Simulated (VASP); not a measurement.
These are r2SCAN meta-GGA, VASP's PBE PAW potentials (set 64) (plane waves; VASP) values and carry that method's errors.

The input files of a VASP run:

POSCAR:
```
Pd
1
    0.0000000000     1.9264080618     1.9557442252
    1.9264080618     0.0000000000     1.9557442252
    1.9264080618     1.9264080618     0.0000000000
Pd
1
Direct
  0.0000000000   0.0000000000   0.0000000000
```

**KPOINTS**
```
Automatic mesh
0
Gamma
14 14 14
0 0 0
```

INCAR:
```
! general
SYSTEM =Pd
PREC   =Accurate
ENCUT  =480   ! plane-wave cut-off (eV)
LREAL  =.FALSE.   ! projection in real space or not
LASPH  =.TRUE.

! electronic loop
EDIFF  =1E-7   ! SCF stop (eV)
NELM   =100
ALGO   =Normal   ! blocked Davidson
LMAXMIX=4   ! l cut-off of mixed one-centre charges
LMIXTAU=.TRUE.

! smearing
ISMEAR =1
SIGMA  =0.1   ! width (eV)

! functional
METAGGA=R2SCAN

! ions
ISIF   =2   ! forces and stress, cell fixed

! output
LWAVE  =.FALSE.
LCHARG =.FALSE.
```

POTCAR, in this order: Pd (PBE.64 set). Program: vasp_std.

Output

### OSZICAR
```
       N       E                     dE             d eps       ncg     rms          rms(c)
DAV:   1     0.179417874322E+02    0.17942E+02   -0.51622E+03  4416   0.101E+03
DAV:   2    -0.256838722061E+02   -0.43626E+02   -0.42577E+02  4660   0.196E+02
DAV:   3    -0.260177056267E+02   -0.33383E+00   -0.33235E+00  5416   0.205E+01
DAV:   4    -0.260195407373E+02   -0.18351E-02   -0.18346E-02  5670   0.125E+00
DAV:   5    -0.260195627177E+02   -0.21980E-04   -0.21979E-04  5636   0.953E-02    0.919E+00
DAV:   6    -0.227066013384E+02    0.33130E+01   -0.67144E+00  4547   0.246E+01    0.427E+00
DAV:   7    -0.229226973026E+02   -0.21610E+00   -0.86287E-01  4776   0.648E+00    0.272E+00
DAV:   8    -0.229199685124E+02    0.27288E-02   -0.30498E-02  4571   0.133E+00    0.263E-01
DAV:   9    -0.229256715034E+02   -0.57030E-02   -0.63011E-03  5180   0.693E-01    0.916E-02
DAV:  10    -0.229257303025E+02   -0.58799E-04   -0.49723E-04  5223   0.201E-01    0.367E-02
DAV:  11    -0.229258382557E+02   -0.10795E-03   -0.26204E-04  6348   0.128E-01    0.344E-02
DAV:  12    -0.229258282274E+02    0.10028E-04   -0.43284E-05  4642   0.677E-02    0.152E-02
DAV:  13    -0.229258463507E+02   -0.18123E-04   -0.26765E-05  4711   0.401E-02    0.191E-03
DAV:  14    -0.229258431161E+02    0.32346E-05   -0.24991E-06  4784   0.132E-02    0.147E-03
DAV:  15    -0.229258447732E+02   -0.16571E-05   -0.37048E-07  4857   0.514E-03    0.100E-03
DAV:  16    -0.229258430704E+02    0.17028E-05   -0.79379E-08  2610   0.282E-03    0.284E-04
DAV:  17    -0.229258434828E+02   -0.41237E-06   -0.12223E-08  2427   0.901E-04    0.771E-05
DAV:  18    -0.229258431736E+02    0.30921E-06   -0.33467E-09  2448   0.506E-04    0.270E-05
DAV:  19    -0.229258432446E+02   -0.71031E-07   -0.42185E-10  2431   0.258E-04
   1 F= -.22925843E+02 E0= -.22925382E+02  d E =-.138394E-02
```

File OUTCAR:
```
------------------------ aborting loop because EDIFF is reached ----------------------------------------
  FORCE on cell =-STRESS in cart. coord.  units (eV):
  Direction    XX          YY          ZZ          XY          YZ          ZX
  --------------------------------------------------------------------------------------
  Total        0.6219529      0.6219529      0.5572170      0.0000000     -0.0000000      0.0000000
  in kB       68.6482483     68.6482483     61.5029974      0.0000000     -0.0000000      0.0000000
  external PRESSURE =      66.2664980 kB  Pullay stress =       0.0000000 kB
  volume of cell :       14.52
      direct lattice vectors                 reciprocal lattice vectors
     0.000000000  1.926408062  1.955744225    -0.259550409  0.259550409  0.255657153
     1.926408062  0.000000000  1.955744225     0.259550409 -0.259550409  0.255657153
     1.926408062  1.926408062  0.000000000     0.259550409  0.259550409 -0.255657153
 POSITION                                       TOTAL-FORCE (eV/Angst)
 -----------------------------------------------------------------------------------
      0.00000      0.00000      0.00000        -0.000000      0.000000      0.000000
 -----------------------------------------------------------------------------------
    total drift:                                0.000000      0.000000      0.000000
  FREE ENERGIE OF THE ION-ELECTRON SYSTEM (eV)
  ---------------------------------------------------
  free  energy   TOTEN  =       -22.9258432446 eV

  energy  without entropy=      -22.9244593002  energy(sigma->0) =      -22.92538193
```
(Selected blocks of OUTCAR.)

The compound is Pd in the fcc structure. This cell was strained or had an atom moved on purpose.
